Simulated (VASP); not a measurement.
These are PBE GGA with D3 dispersion (Becke-Johnson damping), VASP's PBE PAW potentials (set 64) (plane waves; VASP) values and carry that method's errors.

The input files of a VASP run:

**KPOINTS**
```
kpoints
0
Gamma
4 4 1
```

**INCAR**
```
! general
SYSTEM  = C on Sc
PREC    = Normal
ENCUT   = 450   ! plane-wave cut-off (eV)
LREAL   = Auto
LASPH   = .True.   ! aspherical one-centre terms
SYMPREC = 1E-4

! electronic loop
EDIFF   = 1E-6   ! SCF stop (eV)
NELM    = 100
NELMIN  = 4
ALGO    = Normal
LMAXMIX = 4

! smearing
ISMEAR  = 1   ! Methfessel-Paxton
SIGMA   = 0.1   ! width (eV)

! functional
GGA     = PE   ! PBE
IVDW    = 12   ! D3, Becke-Johnson

! output
LWAVE   = .False.
LCHARG  = .False.
LORBIT  = 11   ! lm-projected
LVHAR   = .True.

! other
LDIPOL  = .True.
IDIPOL  = 3
DIPOL   = 0.5 0.5 0.5
```

File POSCAR:
```
C on Sc
1
    6.5085480000     0.0000000000     0.0000000000
   -3.2542740000     5.6365680000     0.0000000000
    0.0000000000     0.0000000000    23.1700000000
Sc C
12 14
Direct
  0.1650471931   0.3326317825   0.3426065935
  0.1581619894   0.3460531402   0.5666752759
  0.3313166132   0.1694563663   0.4537629937
  0.1675855894   0.8349528069   0.3426065935
  0.1878921509   0.8418380106   0.5666752759
  0.3333330000   0.6666670000   0.4525075883
  0.6666670000   0.3333330000   0.3458464278
  0.6666670000   0.3333330000   0.5610435628
  0.8305436337   0.1618612469   0.4537629937
  0.6673682175   0.8324144106   0.3426065935
  0.6539468598   0.8121078491   0.5666752759
  0.8381387531   0.6686833868   0.4537629937
  0.2377786713   0.0479807678   0.6634271314
  0.1894926494   0.2386135026   0.6656114099
  0.3800959747   0.4742388345   0.6602775582
  0.3333330000   0.6666670000   0.6557319548
  0.5257611655   0.9058571403   0.6602775582
  0.4763984422   0.0953232749   0.6603530025
  0.6666670000   0.3333330000   0.6640405710
  0.6189248327   0.5236015578   0.6603530025
  0.8102020965   0.7622213287   0.6634271314
  0.7613864974   0.9508791468   0.6656114099
  0.9520192322   0.1897979035   0.6634271314
  0.9046767251   0.3810751673   0.6603530025
  0.0941428597   0.6199040253   0.6602775582
  0.0491208532   0.8105073506   0.6656114099
```

POTCAR, in this order: Sc_sv C (PBE.64 set). Program: vasp_std. Read from the step before: WAVECAR.

The resulting files:

### OSZICAR
```
       N       E                     dE             d eps       ncg     rms          rms(c)
DAV:   1    -0.200982778856E+03   -0.20098E+03   -0.18356E-03  1272   0.151E-01    0.117E-01
DAV:   2    -0.201009782398E+03   -0.27004E-01   -0.87556E-02  1352   0.885E-01    0.831E-01
DAV:   3    -0.200982112901E+03    0.27669E-01   -0.79335E-02  1408   0.709E-01    0.688E-02
DAV:   4    -0.200982201355E+03   -0.88455E-04   -0.22104E-03  1240   0.157E-01    0.141E-02
DAV:   5    -0.200982216413E+03   -0.15058E-04   -0.16802E-04  1136   0.482E-02    0.820E-03
DAV:   6    -0.200982215284E+03    0.11295E-05   -0.19268E-05  1008   0.209E-02    0.380E-03
DAV:   7    -0.200982215317E+03   -0.32906E-07   -0.29955E-06   808   0.807E-03
   1 F= -.20662448E+03 E0= -.20662166E+03  d E =-.846914E-02
```

**OUTCAR**
```
------------------------ aborting loop because EDIFF is reached ----------------------------------------
 Edisp (eV)   -5.64227
  FORCE on cell =-STRESS in cart. coord.  units (eV):
  Direction    XX          YY          ZZ          XY          YZ          ZX
  --------------------------------------------------------------------------------------
  Total      10.01045    10.01045    -5.60173    -0.00000     0.00000     0.00000
  in kB      18.86858    18.86858   -10.55863    -0.00000     0.00000     0.00000
  external pressure =        9.06 kB  Pullay stress =        0.00 kB
  volume of cell :      850.01
      direct lattice vectors                 reciprocal lattice vectors
     6.508548000  0.000000000  0.000000000     0.153644100  0.088706461  0.000000000
    -3.254274000  5.636568000  0.000000000     0.000000000  0.177412922  0.000000000
     0.000000000  0.000000000 23.170000000     0.000000000  0.000000000  0.043159258
 POSITION                                       TOTAL-FORCE (eV/Angst)
 -----------------------------------------------------------------------------------
     -0.00826      1.87490      7.93819        -0.015928     -0.041604      0.110311
     -0.09675      1.95055     13.12987        -0.015143     -0.011499      0.060797
      1.60493      0.95515     10.51369         0.008200     -0.038374     -0.013458
     -1.62643      4.70627      7.93819        -0.028066      0.034596      0.110311
     -1.51667      4.74508     13.12987        -0.002387      0.018864      0.060797
     -0.00000      3.75771     10.48460        -0.000000      0.000000      0.011204
      3.25428      1.87885      8.01326        -0.000000      0.000000      0.190509
      3.25428      1.87885     12.99938        -0.000000      0.000000      0.346622
      4.87889      0.91234     10.51369         0.029133      0.026288     -0.013458
      1.63469      4.69196      7.93819         0.043994      0.007008      0.110311
      1.61342      4.57750     13.12987         0.017530     -0.007365      0.060797
      3.27899      3.76908     10.51369        -0.037333      0.012086     -0.013458
      1.39145      0.27045     15.37161         0.091733     -0.207129     -0.021135
      0.45681      1.34496     15.42222        -0.031531      0.017648     -0.190856
      0.93057      2.67308     15.29863        -0.105290      0.181960     -0.040989
     -0.00000      3.75771     15.19331        -0.000000      0.000000     -0.064296
      0.47403      5.10593     15.29863        -0.104937     -0.182164     -0.040989
      2.79045      0.53730     15.30038        -0.115137      0.250415      0.037823
      3.25428      1.87885     15.38582        -0.000000      0.000000     -0.311516
      2.32436      2.95132     15.30038         0.274435     -0.025496      0.037823
      2.79276      4.29631     15.37161        -0.225246      0.024121     -0.021135
      1.86110      5.35969     15.42222         0.000482     -0.036131     -0.190856
      5.57861      1.06981     15.37161         0.133512      0.183008     -0.021135
      4.64801      2.14796     15.30038        -0.159297     -0.224920      0.037823
     -1.40460      3.49413     15.29863         0.210228      0.000204     -0.040989
     -2.31791      4.56848     15.42222         0.031049      0.018483     -0.190856
 -----------------------------------------------------------------------------------
    total drift:                               -0.014628      0.008425      0.010336
  FREE ENERGIE OF THE ION-ELECTRON SYSTEM (eV)
  ---------------------------------------------------
  free  energy   TOTEN  =      -206.6244826915 eV

  energy  without entropy=     -206.6160135544  energy(sigma->0) =     -206.62165965

 total charge

# of ion       s       p       d       tot
------------------------------------------
    1        2.289   6.063   1.030   9.383
    2        2.237   6.114   1.115   9.466
    3        2.278   6.122   1.008   9.408
    4        2.289   6.063   1.030   9.383
    5        2.237   6.114   1.115   9.466
    6        2.276   6.121   1.008   9.404
    7        2.291   6.065   1.033   9.390
    8        2.254   6.119   1.081   9.454
    9        2.278   6.122   1.008   9.408
   10        2.289   6.063   1.030   9.383
   11        2.237   6.114   1.115   9.466
   12        2.278   6.122   1.008   9.408
   13        0.861   1.808   0.000   2.669
   14        0.861   1.828   0.000   2.690
   15        0.861   1.811   0.000   2.672
   16        0.854   1.795   0.000   2.649
   17        0.861   1.811   0.000   2.672
   18        0.861   1.801   0.000   2.662
   19        0.860   1.834   0.000   2.694
   20        0.861   1.801   0.000   2.662
   21        0.861   1.808   0.000   2.669
   22        0.861   1.828   0.000   2.690
   23        0.861   1.808   0.000   2.669
   24        0.861   1.801   0.000   2.662
   25        0.861   1.811   0.000   2.672
   26        0.861   1.828   0.000   2.690
--------------------------------------------------
tot         39.280  98.578  12.582 150.440
```
(Selected blocks of OUTCAR.)

This is a single-point run at fixed geometry, and its electronic loop converged. The atoms are not fully relaxed: forces reach 0.35 eV/Å.  At this cut-off the stress carries a Pulay error, which pulls relaxed volumes low.

The cell is a stack of two materials on one in-plane lattice.
